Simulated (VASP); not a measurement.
OSZICAR of a VASP run on Cr (bcc, two-atom cell):

**OSZICAR**
```
       N       E                     dE             d eps       ncg     rms          rms(c)
DAV:   1     0.224585103051E+03    0.22459E+03   -0.14075E+04  2688   0.181E+03
DAV:   2    -0.164546158525E+02   -0.24104E+03   -0.23922E+03  2832   0.497E+02
DAV:   3    -0.240586423819E+02   -0.76040E+01   -0.75671E+01  3544   0.102E+02
DAV:   4    -0.241520866458E+02   -0.93444E-01   -0.93444E-01  3192   0.115E+01
DAV:   5    -0.241542343887E+02   -0.21477E-02   -0.21477E-02  3712   0.138E+00    0.205E+01
DAV:   6    -0.205504126285E+02    0.36038E+01   -0.20098E+01  2832   0.547E+01    0.269E+00
DAV:   7    -0.205113970001E+02    0.39016E-01   -0.19226E-01  2880   0.503E+00    0.163E+00
DAV:   8    -0.204844984633E+02    0.26899E-01   -0.22572E-02  3504   0.214E+00    0.167E-01
DAV:   9    -0.204843530777E+02    0.14539E-03   -0.20011E-03  3160   0.473E-01    0.943E-02
DAV:  10    -0.204843743883E+02   -0.21311E-04   -0.19419E-04  3448   0.164E-01    0.509E-02
DAV:  11    -0.204843511301E+02    0.23258E-04   -0.20232E-04  2824   0.173E-01    0.703E-03
DAV:  12    -0.204843510810E+02    0.49114E-07   -0.17420E-06  2296   0.146E-02
   1 F= -.20484351E+02 E0= -.20484570E+02  d E =-.204844E+02
```

**Question.** Which electronic solver shows in the log?

**Answer.** It is blocked Davidson (ALGO = Normal, or the opening steps of other solvers). The INCAR had ALGO = Normal.

**Question.** How was spin treated?

**Answer.** Without spin polarisation: there is no mag entry.

**Question.** Can the final energy be trusted as converged?

**Answer.** The calculation finished and met its thresholds. It stopped with EDIFF = 1E-6, NELM = 100, NSW = 40 and EDIFFG = -0.02 after 1 ionic step (PBEsol GGA, plane waves, VASP's PBE PAW potentials (set 64)).

The crystal is bcc Cr in a two-atom cubic cell, which could hold antiferromagnetic order. It was relaxed first, which changed the volume by -7 %. The run is not spin-polarised, so no magnetic state was tried, and the energy is that of non-magnetic Cr, though real chromium is antiferromagnetic at low temperature.
